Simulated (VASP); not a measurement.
A convergence study with VASP on Sn (diamond): one setting is varied, all else stays as given below, so the limit is that of these other settings. Each run relaxes cell and ions from the cell shown.

```xyz
2
Lattice="0.0000 3.2445 3.2445 3.2445 0.0000 3.2445 3.2445 3.2445 0.0000" Properties=species:S:1:pos:R:3 pbc="T T T"
Sn     0.0000     0.0000     0.0000
Sn     1.6222     1.6222     1.6222
```

Computed with PBE GGA, VASP's PBE PAW potentials (set 64) (plane waves; VASP). The tightest run used: 550 eV cut-off, 11×11×11 Γ-centred mesh, Gaussian smearing of 0.050 eV, potentials Sn_d.

**Question.** The settings run are 2×2×2 mesh; 3×3×3 mesh; 4×4×4 mesh; 5×5×5 mesh; 7×7×7 mesh; 8×8×8 mesh; 9×9×9 mesh; 10×10×10 mesh; 11×11×11 mesh. From which on does the relaxed volume stay within 0.05 Å³/atom of the tightest run?

**Answer.** From 7×7×7 mesh on: it is off by 0.017 there and by no more than 0.05 in any finer run, while 5×5×5 mesh is off by 0.153.
| setting | relaxed volume (Å³/atom) | E (eV/atom) | irreducible k-points | difference judged (Å³/atom) |
|---|---|---|---|---|
| 2×2×2 mesh | 45.110 | -3.0464 | 3 | 8.314 |
| 3×3×3 mesh | 38.657 | -3.5887 | 4 | 1.861 |
| 4×4×4 mesh | 37.325 | -3.7586 | 8 | 0.529 |
| 5×5×5 mesh | 36.949 | -3.8092 | 10 | 0.153 |
| 7×7×7 mesh | 36.778 | -3.8372 | 20 | 0.017 |
| 8×8×8 mesh | 36.775 | -3.8411 | 29 | 0.020 |
| 9×9×9 mesh | 36.786 | -3.8431 | 35 | 0.010 |
| 10×10×10 mesh | 36.794 | -3.8442 | 47 | 0.002 |
| 11×11×11 mesh | 36.796 | -3.8449 | 56 | 0.000 |

The compound is Sn in the diamond structure, grey tin, stable below 13 °C.
